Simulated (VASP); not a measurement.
All values below come from PBEsol GGA, VASP's PBE PAW potentials (set 64) (plane waves; VASP).

Input for VASP

**INCAR**
```
LEFG = .TRUE.
PREC = Accurate
LASPH = .TRUE.   # aspherical one-centre terms
LMAXMIX = 4
ENCUT = 400   # plane-wave cut-off (eV)
NELM = 100   # most electronic steps
NEDOS = 601   # DOS grid
GGA = PS   # PBEsol
LREAL = .FALSE.   # projection in real space or not
ISMEAR = -5   # tetrahedra, Bloechl
EDIFF = 1E-7
LORBIT = 11
SYSTEM = ZnCu2GeS4
LCHARG = .TRUE.
ISIF = 2
ALGO = Normal
LWAVE = .FALSE.
```

### POSCAR
```
ZnCu2GeS4
1.0
 -2.6316828747   2.6316828477   5.2453976056
  2.6316828747  -2.6316828477   5.2453976056
  2.6316828477   2.6316828747  -5.2453976056
Cu Zn Ge S
2 1 1 4
direct
  1.0000000000   1.0000000000   1.0000000000
  0.7500000000   0.2500000000   0.5000000000
  0.2500000000   0.7500000000   0.5000000000
  0.5000000000   0.5000000000   1.0000000000
  0.6302330932   0.6206262901   0.4977341478
  0.1228921424   0.1324989454   0.5022658522
  0.3793737099   0.8771078576   0.0096068029
  0.8675010546   0.3697669068   0.9903931971
```

**KPOINTS**
```
Automatic mesh
0
Gamma
  7 7 7
```

POTCAR, in this order: Cu Zn Ge_d S (PBE.64 set). Program: vasp_std.

The resulting files:

File OSZICAR:
```
       N       E                     dE             d eps       ncg     rms          rms(c)
DAV:   1     0.662705591299E+03    0.66271E+03   -0.27840E+04  5199   0.236E+03
DAV:   2     0.873605464043E+02   -0.57535E+03   -0.55810E+03  4472   0.632E+02
DAV:   3    -0.297087288222E+02   -0.11707E+03   -0.11491E+03  5523   0.211E+02
DAV:   4    -0.388297517073E+02   -0.91210E+01   -0.90205E+01  6096   0.642E+01
DAV:   5    -0.392468500150E+02   -0.41710E+00   -0.41623E+00  6560   0.139E+01    0.198E+01
DAV:   6    -0.394018578382E+02   -0.15501E+00   -0.53730E+01  6783   0.121E+02    0.141E+01
DAV:   7    -0.363358732895E+02    0.30660E+01   -0.13741E+01  5712   0.102E+02    0.843E+00
DAV:   8    -0.367670833328E+02   -0.43121E+00   -0.71433E+00  6968   0.341E+01    0.472E+00
DAV:   9    -0.365328211843E+02    0.23426E+00   -0.21356E+00  6248   0.264E+01    0.789E-01
DAV:  10    -0.365343088129E+02   -0.14876E-02   -0.13982E-01  6920   0.551E+00    0.329E-01
DAV:  11    -0.365354587958E+02   -0.11500E-02   -0.13329E-02  7120   0.873E-01    0.149E-01
DAV:  12    -0.365357009113E+02   -0.24212E-03   -0.20888E-03  6520   0.983E-01    0.111E-01
DAV:  13    -0.365355785742E+02    0.12234E-03   -0.65673E-04  6568   0.727E-01    0.639E-02
DAV:  14    -0.365355531537E+02    0.25421E-04   -0.32284E-04  7312   0.329E-01    0.368E-02
DAV:  15    -0.365355566022E+02   -0.34485E-05   -0.81839E-05  7112   0.123E-01    0.153E-02
DAV:  16    -0.365355574290E+02   -0.82683E-06   -0.10577E-05  7720   0.535E-02    0.479E-03
DAV:  17    -0.365355578399E+02   -0.41087E-06   -0.31034E-06  5896   0.159E-02    0.228E-03
DAV:  18    -0.365355578322E+02    0.77380E-08   -0.47855E-07  4272   0.144E-02
   1 F= -.36535558E+02 E0= -.36535558E+02  d E =0.000000E+00
```

OUTCAR:
```
------------------------ aborting loop because EDIFF is reached ----------------------------------------
  FORCE on cell =-STRESS in cart. coord.  units (eV):
  Direction    XX          YY          ZZ          XY          YZ          ZX
  --------------------------------------------------------------------------------------
  Total       -0.0313375     -0.0313375     -0.1036180     -0.0000001     -0.0000000      0.0000000
  in kB       -0.3455172     -0.3455172     -1.1424584     -0.0000006     -0.0000000      0.0000000
  external PRESSURE =      -0.6111642 kB  Pullay stress =       0.0000000 kB
  volume of cell :      145.31
      direct lattice vectors                 reciprocal lattice vectors
    -2.631682875  2.631682848  5.245397606    -0.000000001  0.189992498  0.095321659
     2.631682875 -2.631682848  5.245397606     0.189992498  0.000000001  0.095321659
     2.631682848  2.631682875 -5.245397606     0.189992497  0.189992499  0.000000000
  FREE ENERGIE OF THE ION-ELECTRON SYSTEM (eV)
  ---------------------------------------------------
  free  energy   TOTEN  =       -36.5355578322 eV

  energy  without entropy=      -36.5355578322  energy(sigma->0) =      -36.53555783

 total charge

# of ion       s       p       d       tot
------------------------------------------
    1        0.389   0.407   9.252  10.048
    2        0.398   0.428   9.252  10.077
    3        0.544   0.508   9.799  10.851
    4        1.100   1.142  10.142  12.383
    5        1.319   2.378   0.000   3.697
    6        1.319   2.378   0.000   3.697
    7        1.319   2.378   0.000   3.697
    8        1.319   2.378   0.000   3.697
--------------------------------------------------
tot          7.704  11.999  38.444  58.147

 Electric field gradients after diagonalization (V/A^2)
 (convention: |V_zz| > |V_xx| > |V_yy|)
----------------------------------------------------------------------
 ion       V_xx      V_yy      V_zz     asymmetry (V_yy - V_xx)/ V_zz
----------------------------------------------------------------------
   1     -12.810   -12.783    25.593       0.001
   2       5.523     5.494   -11.017       0.003
   3       3.564     3.533    -7.098       0.004
   4       0.262     0.258    -0.521       0.008
   5     -72.932   -43.547   116.479       0.252
   6     -72.933   -43.549   116.482       0.252
   7     -72.931   -43.548   116.479       0.252
   8     -72.933   -43.547   116.480       0.252
```
(Selected blocks of OUTCAR.)

The structure was generated: ZnCu2GeS4 was put into the kesterite type (I-4), which need not be its known phase. It was relaxed first.
